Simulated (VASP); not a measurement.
Energy against volume of HgSe (zinc blende). Computed with PBE GGA with D4 dispersion, VASP's PBE PAW potentials (set 64) (plane waves; VASP). Numerical set-up: 520 eV cut-off, 10×10×10 Γ-centred mesh, first-order Methfessel-Paxton smearing of 0.10 eV, potentials Hg Se.

| V (Å³/atom) | E (eV/atom) |
|---|---|
| 27.775 | -2.34753 |
| 28.661 | -2.36173 |
| 29.548 | -2.36619 |
| 30.434 | -2.36254 |

Task: Fit these four points and predict the energy of the run at 31.320 Å³/atom.

Result: A cubic in V^(−2/3), the third-order Birch-Murnaghan form, passes through the four points with V0 = 29.56 Å³/atom and B0 = 49 GPa, and gives -2.3521 eV/atom there. The run gave -2.3521 eV/atom, +0.0 meV/atom from the fit; all five points give B0 = 49 GPa.

The compound is HgSe in the zinc blende structure. It was relaxed first, which changed the volume by +5 %.
